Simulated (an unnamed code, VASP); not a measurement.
# InGaAsP: VASP beside the unnamed code, part 2 of 2

Wanted: the spread between two codes on one cell, functional and k mesh. Of the first pair: The structure shown is the start of the unnamed-code relaxation below; VASP solves that cell, so the two are compared at the walk's first step.

VASP 6.6.1 and the unnamed code.

So far: The starting structure; the unnamed code: relaxation, LDA.

## 3. VASP: single point, LDA, start cell, pair 1

Level of this step: LDA; plane waves and PAW (Ga_d, As, In_d, P) (VASP).

The same cell, functional (in two slightly different forms), mesh and smearing now go to VASP, with its own data sets.

Lines of VASP's logs that name or quote its potential files are left out.

The input, INCAR:

```
SYSTEM = InGaAsP
PREC = Accurate
ENCUT = 400
EDIFF = 1E-06
NELM = 120
ISMEAR = -1
SIGMA = 0.02
LREAL = .FALSE.
ALGO = Normal
GGA = PW92
NBANDS = 89
LORBIT = 11
LWAVE = .FALSE.
LCHARG = .FALSE.
ISIF = 2
LASPH = .TRUE.
GGA_COMPAT = .FALSE.
EFERMI = MIDGAP
KPAR = 4
```

The input, POSCAR:

```
InGaAsP
1.0
    4.0710610000      0.0000000000      0.0000000000
    0.0000000000      4.0710610000      0.0000000000
    0.0000000000      0.0000000000     23.0294000000
Ga As In P
4 4 4 4
Direct
    0.0000000000      0.0000000000      0.0000000000
    0.5000000000      0.5000000000      0.1202742147
    0.0000000000      0.0000000000      0.2405483860
    0.5000000000      0.5000000000      0.3608226007
    0.5000000000      0.0000000000      0.0601370856
    0.0000000000      0.5000000000      0.1804113003
    0.5000000000      0.0000000000      0.3006854716
    0.0000000000      0.5000000000      0.4209596863
    0.0000000000      0.0000000000      0.4810967720
    0.5000000000      0.5000000000      0.6108226007
    0.0000000000      0.0000000000      0.7405483860
    0.5000000000      0.5000000000      0.8702742147
    0.5000000000      0.0000000000      0.5459596863
    0.0000000000      0.5000000000      0.6756854716
    0.5000000000      0.0000000000      0.8054113003
    0.0000000000      0.5000000000      0.9351370856
```

The input, KPOINTS:

```
Automatic mesh
0
Gamma
6 6 1
0 0 0
```

The projector-augmented-wave data sets are Ga_d, As, In_d and P (LDA family, release 64).

Command:

```console
$ mpirun -np 4 vasp_std
```

Numbers of over 12 decimals in the logs are rounded to 6 here.

The program printed:

```text
[banner, memory and clock lines left out]
running    4 mpi-ranks, on    1 nodes
 distrk:  each k-point on    1 cores,    4 groups
 distr:  one band on    1 cores,    1 groups

 POSCAR found type information on POSCAR GaAsInP
 POSCAR found :  4 types and      16 ions
|                                                                             |
|               ----> ADVICE to this user running VASP <----                  |
|                                                                             |
|     You enforced a specific xc type in the INCAR file but a different       |
|     [... a line on the potential file left out ...]
|     I HOPE YOU KNOW WHAT YOU ARE DOING!                                     |
|                                                                             |

 LDA part: xc-table for (Slater(with rela. corr.)+PW92), standard interpolation
 POSCAR, INCAR and KPOINTS ok, starting setup
 FFT: planning ... GRIDC
 FFT: planning ... GRID_SOFT
 FFT: planning ... GRID
 WAVECAR not read
 entering main loop
       N       E                     dE             d eps       ncg     rms          rms(c)
DAV:   1     0.142516259364E+04    0.14252E+04   -0.53346E+04  3000   0.178E+03
DAV:   2     0.202222665876E+03   -0.12229E+04   -0.11777E+04  3000   0.522E+02
DAV:   3    -0.552121661902E+02   -0.25743E+03   -0.24389E+03  3239   0.215E+02
DAV:   4    -0.781547839873E+02   -0.22943E+02   -0.22480E+02  3589   0.620E+01
DAV:   5    -0.793449042868E+02   -0.11901E+01   -0.11820E+01  4080   0.147E+01    0.151E+01
DAV:   6    -0.770327795746E+02    0.23121E+01   -0.42149E+00  3976   0.152E+01    0.718E+00
DAV:   7    -0.767546488107E+02    0.27813E+00   -0.23018E+00  4080   0.503E+00    0.273E+00
DAV:   8    -0.767149589043E+02    0.39690E-01   -0.26284E-01  3872   0.340E+00    0.154E+00
DAV:   9    -0.767179658408E+02   -0.30069E-02   -0.48969E-02  4240   0.110E+00    0.102E+00
DAV:  10    -0.767150300661E+02    0.29358E-02   -0.13882E-02  3800   0.983E-01    0.441E-01
DAV:  11    -0.767148465373E+02    0.18353E-03   -0.40720E-03  3960   0.563E-01    0.686E-02
DAV:  12    -0.767148467887E+02   -0.25144E-06   -0.87956E-04  4199   0.237E-01    0.805E-02
DAV:  13    -0.767148462509E+02    0.53785E-06   -0.15554E-04  3944   0.754E-02    0.185E-02
DAV:  14    -0.767148467105E+02   -0.45964E-06   -0.21842E-05  3231   0.375E-02    0.156E-02
DAV:  15    -0.767148468435E+02   -0.13295E-06   -0.49808E-06  2176   0.263E-02
   1 F= -.76714847E+02 E0= -.76714845E+02  d E =-.465257E-05
```

Parts of OUTCAR (step 3):

```text
ion  position               nearest neighbor table
   1  0.000  0.000  0.000-   5 2.46   5 2.46  16 2.52  16 2.52
   2  0.500  0.500  0.120-   6 2.46   6 2.46   5 2.46   5 2.46
   3  0.000  0.000  0.241-   7 2.46   7 2.46   6 2.46   6 2.46
   4  0.500  0.500  0.361-   8 2.46   8 2.46   7 2.46   7 2.46
   5  0.500  0.000  0.060-   1 2.46   1 2.46   2 2.46   2 2.46
   6  0.000  0.500  0.180-   2 2.46   2 2.46   3 2.46   3 2.46
   7  0.500  0.000  0.301-   3 2.46   3 2.46   4 2.46   4 2.46
   8  0.000  0.500  0.421-   4 2.46   4 2.46   9 2.46   9 2.46
   9  0.000  0.000  0.481-   8 2.46   8 2.46  13 2.52  13 2.52
  10  0.500  0.500  0.611-  14 2.52  14 2.52  13 2.52  13 2.52
  11  0.000  0.000  0.741-  15 2.52  15 2.52  14 2.52  14 2.52
  12  0.500  0.500  0.870-  16 2.52  16 2.52  15 2.52  15 2.52
  13  0.500  0.000  0.546-   9 2.52   9 2.52  10 2.52  10 2.52
  14  0.000  0.500  0.676-  10 2.52  10 2.52  11 2.52  11 2.52
  15  0.500  0.000  0.805-  11 2.52  11 2.52  12 2.52  12 2.52
  16  0.000  0.500  0.935-  12 2.52  12 2.52   1 2.52   1 2.52

  LATTYP: Found a simple tetragonal cell.
 ALAT       =     4.0710610000
 C/A-ratio  =     5.6568545644

 Subroutine GETGRP returns: Found  4 space group operations
 (whereof  4 operations were pure point group operations)

The static configuration has the point symmetry C_2v.

 Found     16 irreducible k-points:

   k-points           NKPTS =     16   k-points in BZ     NKDIM =     16   number of bands    NBANDS=     89

   dimension x,y,z NGX =    28 NGY =   28 NGZ =  150
   dimension x,y,z NGXF=    56 NGYF=   56 NGZF=  300

   ENCUT  =  400.0 eV  29.40 Ry    5.42 a.u.   6.64  6.64 37.56*2*pi/ulx,y,z

   NELECT =     144.0000    total number of electrons

 k-points in reciprocal lattice and weights: Automatic mesh
   0.00000000  0.00000000  0.00000000       0.028
   0.16666667  0.00000000  0.00000000       0.056
   0.00000000  0.16666667  0.00000000       0.056
   0.33333333  0.00000000  0.00000000       0.056
   0.00000000  0.33333333  0.00000000       0.056
   0.50000000  0.00000000  0.00000000       0.028
   0.00000000  0.50000000  0.00000000       0.028
   0.16666667  0.16666667  0.00000000       0.111
   0.33333333  0.16666667  0.00000000       0.111
[...]
-0.33333333  0.50000000  0.00000000       0.056
   0.50000000  0.50000000  0.00000000       0.028

 average (electrostatic) potential at core
       1 -66.7452       2 -66.8782       3 -66.8807       4 -66.9045       5 -53.1479
       6 -53.1505       7 -53.1458       8 -53.1281       9 -96.0033      10 -95.8115
      11 -95.8033      12 -95.7759      13 -84.5744      14 -84.5659      15 -84.5623
      16 -84.6162

 E-fermi :   4.6677

 k-point     1 :       0.0000    0.0000    0.0000
  band No.  band energies     occupation
    ...
     68       3.8933      2.00000
     69       3.9001      2.00000
     70       4.4512      1.99996
     71       4.4791      1.99984
     72       4.4850      1.99978
     73       4.8371      0.00042
     74       5.6998      0.00000
     75       5.7315      0.00000
     76       6.0248      0.00000
     77       6.2275      0.00000
    ...

 k-point     2 :       0.1667    0.0000    0.0000
  band No.  band energies     occupation
    ...
     68       3.8420      2.00000
     69       3.9004      2.00000
     70       3.9958      2.00000
     71       4.0156      2.00000
     72       4.3803      2.00000
     73       6.0056      0.00000
     74       6.0347      0.00000
     75       6.1547      0.00000
     76       6.3089      0.00000
     77       6.4218      0.00000
    ...

 k-point     3 :       0.0000    0.1667    0.0000
  band No.  band energies     occupation
    ...
     68       3.8328      2.00000
     69       3.8949      2.00000
     70       3.9984      2.00000
     71       4.0155      2.00000
     72       4.3786      2.00000
     73       5.9521      0.00000
     74       5.9984      0.00000
     75       6.1457      0.00000
     76       6.2661      0.00000
     77       6.4353      0.00000
    ...

  Total       -3.5343836     -1.8340844     -3.0872826      0.0000000      0.0000000      0.0000000
  in kB      -14.8363278     -7.6989599    -12.9595263      0.0000000      0.0000000      0.0000000
  external PRESSURE =     -11.8316047 kB  Pullay stress =       0.0000000 kB

  energy-cutoff  :      400.00
  volume of cell :      381.68
      direct lattice vectors                 reciprocal lattice vectors
     4.071061000  0.000000000  0.000000000     0.245636211  0.000000000  0.000000000
     0.000000000  4.071061000  0.000000000     0.000000000  0.245636211  0.000000000
     0.000000000  0.000000000 23.029400000     0.000000000  0.000000000  0.043422755

 POSITION                                       TOTAL-FORCE (eV/Angst)
 -----------------------------------------------------------------------------------
      0.00000      0.00000      0.00000         0.000000      0.000000     -1.117805
      2.03553      2.03553      2.76984         0.000000      0.000000     -0.005361
      0.00000      0.00000      5.53969         0.000000      0.000000      0.003430
      2.03553      2.03553      8.30953         0.000000      0.000000     -0.080740
      2.03553      0.00000      1.38492         0.000000      0.000000     -0.089125
      0.00000      2.03553      4.15476         0.000000      0.000000     -0.001869
      2.03553      0.00000      6.92461         0.000000      0.000000     -0.001146
      0.00000      2.03553      9.69445         0.000000      0.000000     -1.513804
      0.00000      0.00000     11.07937         0.000000      0.000000      1.494969
      2.03553      2.03553     14.06688         0.000000      0.000000      0.010004
      0.00000      0.00000     17.05439         0.000000      0.000000      0.004236
      2.03553      2.03553     20.04189         0.000000      0.000000      0.083638
      2.03553      0.00000     12.57312         0.000000      0.000000      0.089182
      0.00000      2.03553     15.56063         0.000000      0.000000     -0.003139
      2.03553      0.00000     18.54814         0.000000      0.000000     -0.007660
      0.00000      2.03553     21.53565         0.000000      0.000000      1.135191
 -----------------------------------------------------------------------------------
    total drift:                                0.000000      0.000000     -0.004788

  FREE ENERGIE OF THE ION-ELECTRON SYSTEM (eV)
  ---------------------------------------------------
  free  energy   TOTEN  =       -76.7148468435 eV

  energy  without entropy=      -76.7148421909  energy(sigma->0) =      -76.71484452

 total charge
# of ion       s       p       d       tot
------------------------------------------
    1        0.887   0.726   9.984  11.597
    2        0.894   0.789   9.990  11.673
    3        0.894   0.789   9.990  11.674
    4        0.894   0.787   9.992  11.672
    5        1.220   1.579   0.029   2.828
    6        1.220   1.582   0.030   2.831
    7        1.219   1.583   0.030   2.832
    8        1.217   1.643   0.032   2.893
    9        0.863   0.877   9.906  11.646
   10        0.846   0.801   9.899  11.545
   11        0.846   0.800   9.899  11.545
   12        0.846   0.802   9.897  11.546
   13        1.033   1.496   0.000   2.529
   14        1.034   1.494   0.000   2.527
   15        1.034   1.493   0.000   2.527
   16        1.038   1.449   0.000   2.487
--------------------------------------------------
tot         15.986  18.689  79.678 114.354

[... 3 further parts left out ...]
```

The run ends at a pressure of -1.18 GPa, with forces up to 1.5 eV/Å.

## 4. Side by side

Known differences besides the potentials themselves: the data sets hold 184 valence electrons in the unnamed code (on its default PAW (the set named soft_2) files) and 144 in VASP; the cutoff is 420 eV in the unnamed code and 400 eV in VASP; VASP's log shows a relativistic correction to its local exchange, the unnamed code's none. Total energies have different zeros and are not compared.

Forces on 7 of the 16 atoms, those with the largest forces and the largest differences (eV/Å; atoms numbered as in POSCAR):

| atom | unnamed code x, y, z | VASP x, y, z |
| --- | --- | --- |
| Ga1 | 0.000, 0.000, -1.099 | 0.000, 0.000, -1.118 |
| As5 | 0.000, 0.000, -0.089 | 0.000, 0.000, -0.089 |
| As8 | 0.000, 0.000, -1.510 | 0.000, 0.000, -1.514 |
| In9 | 0.000, 0.000, 1.472 | 0.000, 0.000, 1.495 |
| In12 | 0.000, 0.000, 0.082 | 0.000, 0.000, 0.084 |
| P13 | 0.000, 0.000, 0.088 | 0.000, 0.000, 0.089 |
| P16 | 0.000, 0.000, 1.136 | 0.000, 0.000, 1.135 |

The forces differ by 4.4 meV/Å r.m.s., which is 1.1 % of the r.m.s. force of 0.384 eV/Å (both taken over all components).

## 5. The unnamed code: relaxation, LDA

This run makes the geometry at which the two programs are then compared. The cell compared in this pair holds 376.24 Å³, against 381.68 Å³ for the pair before.

The structure compared here is the end of the unnamed-code relaxation.

This is the run of step 2 again, met here at its other cell.

## 6. VASP: single point, LDA, cell relaxed in part, pair 2

The same cell, functional (in two slightly different forms), mesh and smearing now go to VASP, with its own data sets.

Edit INCAR of step 3 so:

```diff
@@ -2,3 +2,3 @@
 PREC = Accurate
-ENCUT = 400
+ENCUT = 500
 EDIFF = 1E-06
```

The input, POSCAR:

```
InGaAsP
1.0
    4.0710612267      0.0000000000      0.0000000000
    0.0000000000      4.0710612267      0.0000000000
    0.0000000000      0.0000000000     22.7010982683
Ga As In P
4 4 4 4
Direct
    0.0000000000      0.0000000000      0.9958500927
    0.5000000000      0.5000000000      0.1157231395
    0.0000000000      0.0000000000      0.2358191029
    0.5000000000      0.5000000000      0.3559858381
    0.5000000000      0.0000000000      0.0557961173
    0.0000000000      0.5000000000      0.1757698047
    0.5000000000      0.0000000000      0.2958441240
    0.0000000000      0.5000000000      0.4153842882
    0.0000000000      0.0000000000      0.4853138807
    0.5000000000      0.5000000000      0.6153319871
    0.0000000000      0.0000000000      0.7452885257
    0.5000000000      0.5000000000      0.8751902338
    0.5000000000      0.0000000000      0.5502566049
    0.0000000000      0.5000000000      0.6802989601
    0.5000000000      0.0000000000      0.8102464210
    0.0000000000      0.5000000000      0.9406750554
```

KPOINTS is that of step 3.

Command:

```console
$ mpirun -np 4 vasp_std
```

The program printed:

```text
[banner, memory and clock lines left out]
running    4 mpi-ranks, on    1 nodes
[...]
[... a notice as in an earlier step ...]

 LDA part: xc-table for (Slater(with rela. corr.)+PW92), standard interpolation
 POSCAR, INCAR and KPOINTS ok, starting setup
[...]
entering main loop
       N       E                     dE             d eps       ncg     rms          rms(c)
DAV:   1     0.156283125019E+04    0.15628E+04   -0.60144E+04  3072   0.206E+03
DAV:   2     0.261642021666E+03   -0.13012E+04   -0.12488E+04  2888   0.614E+02
DAV:   3    -0.475042315416E+02   -0.30915E+03   -0.29073E+03  3266   0.241E+02
DAV:   4    -0.782060429519E+02   -0.30702E+02   -0.30154E+02  3579   0.719E+01
[...]
DAV:  13    -0.770488878365E+02    0.45163E-06   -0.24164E-04  4080   0.135E-01    0.298E-02
DAV:  14    -0.770488917302E+02   -0.38937E-05   -0.80681E-05  3512   0.392E-02    0.189E-02
DAV:  15    -0.770488913857E+02    0.34453E-06   -0.79524E-06  2936   0.378E-02
   1 F= -.77048891E+02 E0= -.77048891E+02  d E =-.145879E-05
```

OUTCAR, selected parts (step 6):

```text
  Total       -1.5589582     -1.9305257      0.2202867      0.0000000      0.0000000      0.0000000
  in kB       -6.6386982     -8.2209883      0.9380730      0.0000000      0.0000000      0.0000000
  external PRESSURE =      -4.6405378 kB  Pullay stress =       0.0000000 kB

 POSITION                                       TOTAL-FORCE (eV/Angst)
 -----------------------------------------------------------------------------------
      0.00000      0.00000     22.60689         0.000000      0.000000     -0.019900
      2.03553      2.03553      2.62704         0.000000      0.000000     -0.001564
      0.00000      0.00000      5.35335         0.000000      0.000000     -0.000602
      2.03553      2.03553      8.08127         0.000000      0.000000     -0.003396
      2.03553      0.00000      1.26663         0.000000      0.000000      0.002742
      0.00000      2.03553      3.99017         0.000000      0.000000      0.001450
      2.03553      0.00000      6.71599         0.000000      0.000000     -0.001406
      0.00000      2.03553      9.42968         0.000000      0.000000      0.007605
      0.00000      0.00000     11.01716         0.000000      0.000000      0.014735
      2.03553      2.03553     13.96871         0.000000      0.000000     -0.001136
      0.00000      0.00000     16.91887         0.000000      0.000000     -0.001575
      2.03553      2.03553     19.86778         0.000000      0.000000     -0.003956
      2.03553      0.00000     12.49143         0.000000      0.000000      0.003548
      0.00000      2.03553     15.44353         0.000000      0.000000      0.000857
      2.03553      0.00000     18.39348         0.000000      0.000000      0.002005
      0.00000      2.03553     21.35436         0.000000      0.000000      0.000593
 -----------------------------------------------------------------------------------
    total drift:                                0.000000      0.000000      0.000924

  FREE ENERGIE OF THE ION-ELECTRON SYSTEM (eV)
  ---------------------------------------------------
  free  energy   TOTEN  =       -77.0488913857 eV

  energy  without entropy=      -77.0488899269  energy(sigma->0) =      -77.04889066

[... 1 part as in an earlier step ...]

[... 2 further parts left out ...]
[key lines of the parts left out:]
E-fermi :   4.8791
```

The run ends at a pressure of -0.46 GPa, with forces up to 0.020 eV/Å.

## 7. Comparison

What differs besides the data sets and the points named for the pairs above, as far as they apply: the data sets hold 184 valence electrons in the unnamed code (on its default PAW (the set named soft_2) files) and 144 in VASP; the cutoff is 420 eV in the unnamed code and 500 eV in VASP; the unnamed code's pressure holds a Pulay correction, VASP's none. Total energies have different zeros and are not compared.

Both answers:

| quantity | unnamed code | VASP | difference |
| --- | --- | --- | --- |
| pressure (GPa) | -0.56 | -0.46 | -0.10 |
| gap on the k mesh (eV) | 0.356 | 0.390 | -0.034 |

The largest component of a force difference here is 17 meV/Å. A gap on the mesh is an upper bound, since the band edges may lie between its points.

## 8. Results

```
r.m.s. force difference (single point, LDA, start cell, pair 1)                   : 1.1 % of the r.m.s. force
difference in gap on the k mesh (single point, LDA, cell relaxed in part, pair 2) : -0.034 eV
```

In words: The difference in gap on the k mesh is -0.034 eV (single point, LDA, cell relaxed in part, pair 2), within the 0.08 eV picked in this series as the mark of a large difference. The data sets hold unlike numbers of valence electrons (184 in the unnamed code and 144 in VASP), so part of the differences may come from the potentials. How closely two codes agree says nothing of how well the functional describes the real material.

[Lines on the potential files, build, host, timing and source positions are cut from VASP's logs without a mark.]

[Logs are printed without paths, hosts, clocks, repeated set-up lines and the standing remarks that a program may print on its own settings, such as how far it seeks lower states.]

[Hosts, paths, dates, database ids (printed as entryN), source tags and the programs' standing remarks are cut or masked in the printed files.]

[VASP runs that did not converge can be left out without a line of their own.]
